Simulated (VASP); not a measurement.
Calculation: TPSS meta-GGA, VASP's PBE PAW potentials (set 64) (plane waves; VASP).

VASP ran on this input.

### INCAR
```
# general
SYSTEM =Mo atom
PREC   =Normal
ENCUT  =520
LREAL  =F
LASPH  =T
ISYM   =0

# electronic loop
EDIFF  =1E-6
NELM   =200
ALGO   =All
LMAXMIX=4
LMIXTAU=T

# smearing
ISMEAR =0
SIGMA  =0.01

# functional
METAGGA=TPSS

# spin
ISPIN  =2
MAGMOM =6
NUPDOWN=6

# output
LWAVE  =F
LCHARG =F
LORBIT =10
```

### POSCAR
```
Mo atom
1.0
 12.0000000000   0.0000000000   0.0000000000
  0.0000000000  12.5000000000   0.0000000000
  0.0000000000   0.0000000000  13.0000000000
Mo
1
Cart
  0.0000000000   0.0000000000   0.0000000000
```

### KPOINTS
```
Automatic
0
Gamma
1 1 1
0 0 0
```

POTCAR, in this order: Mo_sv (PBE.64 set). Program: vasp_gam. Read from the step before: WAVECAR.

Output

**OSZICAR**
```
       N       E                     dE             d eps       ncg     rms           ort
SDA:   1    -0.130031035149E+02   -0.13003E+02    0.00000E+00    14   0.372E-01   0.000E+00
CGA:   2    -0.130136667781E+02   -0.10563E-01   -0.10539E-01    14   0.544E-01   0.296E-03
CGA:   3    -0.130193181156E+02   -0.56513E-02   -0.56382E-02    14   0.107E-01  -0.195E-03
CGA:   4    -0.130204213573E+02   -0.11032E-02   -0.10943E-02    14   0.280E-02  -0.993E-04
CGA:   5    -0.130208274475E+02   -0.40609E-03   -0.40570E-03    14   0.884E-03  -0.889E-05
CGA:   6    -0.130209331135E+02   -0.10567E-03   -0.10647E-03    14   0.201E-03   0.129E-04
CGA:   7    -0.130209673775E+02   -0.34264E-04   -0.34280E-04    14   0.860E-04   0.162E-05
CGA:   8    -0.130209850152E+02   -0.17638E-04   -0.17752E-04    14   0.329E-04  -0.404E-05
CGA:   9    -0.130209903131E+02   -0.52979E-05   -0.53025E-05    14   0.915E-05   0.387E-06
CGA:  10    -0.130209919677E+02   -0.16546E-05   -0.16547E-05    14   0.297E-05   0.134E-05
SDA:  11    -0.130209925613E+02   -0.59368E-06   -0.59717E-06    14   0.979E-06   0.949E-06
   1 F= -.13020993E+02 E0= -.13020993E+02  d E =-.888978-137  mag=     6.0000
```

### OUTCAR
```
------------------------ aborting loop because EDIFF is reached ----------------------------------------
  FORCE on cell =-STRESS in cart. coord.  units (eV):
  Direction    XX          YY          ZZ          XY          YZ          ZX
  --------------------------------------------------------------------------------------
  Total       -0.0059683     -0.0068491     -0.0055101     -0.0000000      0.0000010      0.0000005
  in kB       -0.0049037     -0.0056274     -0.0045272     -0.0000000      0.0000008      0.0000004
  external PRESSURE =      -0.0050195 kB  Pullay stress =       0.0000000 kB
  volume of cell :     1950.00
      direct lattice vectors                 reciprocal lattice vectors
    12.000000000  0.000000000  0.000000000     0.083333333  0.000000000  0.000000000
     0.000000000 12.500000000  0.000000000     0.000000000  0.080000000  0.000000000
     0.000000000  0.000000000 13.000000000     0.000000000  0.000000000  0.076923077
 POSITION                                       TOTAL-FORCE (eV/Angst)
 -----------------------------------------------------------------------------------
      0.00000      0.00000      0.00000         0.000000     -0.000000     -0.000000
 -----------------------------------------------------------------------------------
    total drift:                                0.000000     -0.000000     -0.000000
  FREE ENERGIE OF THE ION-ELECTRON SYSTEM (eV)
  ---------------------------------------------------
  free  energy   TOTEN  =       -13.0209925613 eV

  energy  without entropy=      -13.0209925613  energy(sigma->0) =      -13.02099256

 total charge

# of ion       s       p       d       tot
------------------------------------------
    1        2.268   5.936   4.000  12.204

 magnetization (x)

# of ion       s       p       d       tot
------------------------------------------
    1        0.272   0.014   4.000   4.285
```
(Selected blocks of OUTCAR.)

The atom is held in the septet 4d⁵5s¹, the ground state of Mo.

The cell is a free atom in a box.
